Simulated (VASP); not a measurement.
Given:

```yaml
crystal:
  lattice:
    - [0.00000, 2.97605, 2.97605]
    - [2.97605, 0.00000, 2.97605]
    - [2.97605, 2.97605, 0.00000]
  atoms:
    - { symbol: Li, position: [0.76007, 0.74426, 0.73561] }
    - { symbol: Li, position: [0.25050, 0.24843, 0.26266] }
    - { symbol: Se, position: [0.98943, 0.00731, 0.00173] }
```

Computed with PBE GGA, VASP's PBE PAW potentials (set 64) (plane waves; VASP). Settings: 400 eV cut-off, 8×8×8 Γ-centred mesh, Fermi-Dirac smearing of 0.050 eV, potentials Li_sv Se.

At this cut-off the stress carries a Pulay error, which pulls relaxed volumes low.

Which forces act on the atoms, in eV/Å?

| atom | Fx | Fy | Fz |
|---|---|---|---|
| Li1 | 0.217 | 0.020 | -0.045 |
| Li2 | -0.068 | -0.152 | 0.001 |
| Se3 | -0.149 | 0.133 | 0.045 |

Give the stress tensor in GPa (positive for a compressed cell).

```
-0.85   0.03  -0.27
 0.03  -0.89  -0.41
-0.27  -0.41  -0.89
```
The pressure is its mean diagonal, -0.88 GPa.

The structure comes from a computed database's Li2Se entry; how it stands against other phases isn't given here. The cell was not relaxed at this level, atoms are displaced from their ideal sites.
